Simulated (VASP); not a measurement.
Calculation: LDA (Ceperley-Alder, Perdew-Zunger), VASP's LDA PAW potentials (set 64) (plane waves; VASP 6.6.1).

VASP input:

KPOINTS:
```
Regular mesh
0
G
 10 10 5
```

INCAR:
```
! general
SYSTEM   =  PbI2
PREC     =  Accurate
ENCUT    =  500   ! plane-wave cut-off (eV)
LREAL    =  .FALSE.
LASPH    =  .TRUE.

! electronic loop
EDIFF    =  1E-6
NELM     =  100
ALGO     =  Normal
LMAXMIX  =  4

! smearing
ISMEAR   =  1
SIGMA    =  0.1

! ions
IBRION   =  2   ! conjugate gradients
NSW      =  40
ISIF     =  3   ! ions, shape and volume
EDIFFG   =  -0.02   ! ionic stop
PSTRESS  =  450   ! kbar

! output
LWAVE    =  .FALSE.
LCHARG   =  .FALSE.
```

File POSCAR:
```
PbI2
1
    1.7411935683    -3.0158494782     0.0000000000
    1.7411935683     3.0158494782     0.0000000000
    0.0000000000     0.0000000000     6.7545519027
Pb I
1 2
Direct
  0.0000000000   0.0000000000   0.0000000000
  0.3333330000   0.6666670000   0.3198324150
  0.6666670000   0.3333330000   0.6801675850
```

POTCAR, in this order: Pb_d I (LDA.64 set). Program: vasp_std.

What will the output report for the number of irreducible k-points (NKPTS), largest plane-wave count, number of space-group operations, FFT grid (NGX, NGY, NGZ)?

| Item | Value |
|---|---|
| number of irreducible k-points (NKPTS) | 58 |
| largest plane-wave count | 1819 |
| number of space-group operations | 12 |
| FFT grid (NGX, NGY, NGZ) | 28 × 28 × 50 |

The compound is PbI2 in the 1T layered structure. This run relaxes it under an external pressure of 45 GPa. Symmetry was kept, so distortions that lower it aren't found.
